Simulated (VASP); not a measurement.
Input:

```
AuCu3
1.0
    3.85483     0.00000     0.00000
    0.00000     3.85483     0.00000
    0.00000     0.00000     3.85483
Cu Au
3 1
Direct
  0.00000   0.50000   0.50000
  0.50000   0.00000   0.50000
  0.50000   0.50000   0.00000
  0.00000   0.00000   0.00000
```

Level of theory: PBE GGA, VASP's PBE PAW potentials (set 64) (plane waves; VASP 6.6.1). Settings: 520 eV cut-off, 8×8×8 Γ-centred mesh, first-order Methfessel-Paxton smearing of 0.10 eV, potentials Cu Au.

Question: Give the stress tensor in GPa (positive for a compressed cell).

Answer: 
```
-6.59   0.00   0.00
 0.00  -6.59   0.00
 0.00   0.00  -6.59
```
The pressure is its mean diagonal, -6.59 GPa.

The compound is Cu3Au in the L1_2 structure. This cell is one point of a volume scan, at 1.06 of the reference volume.
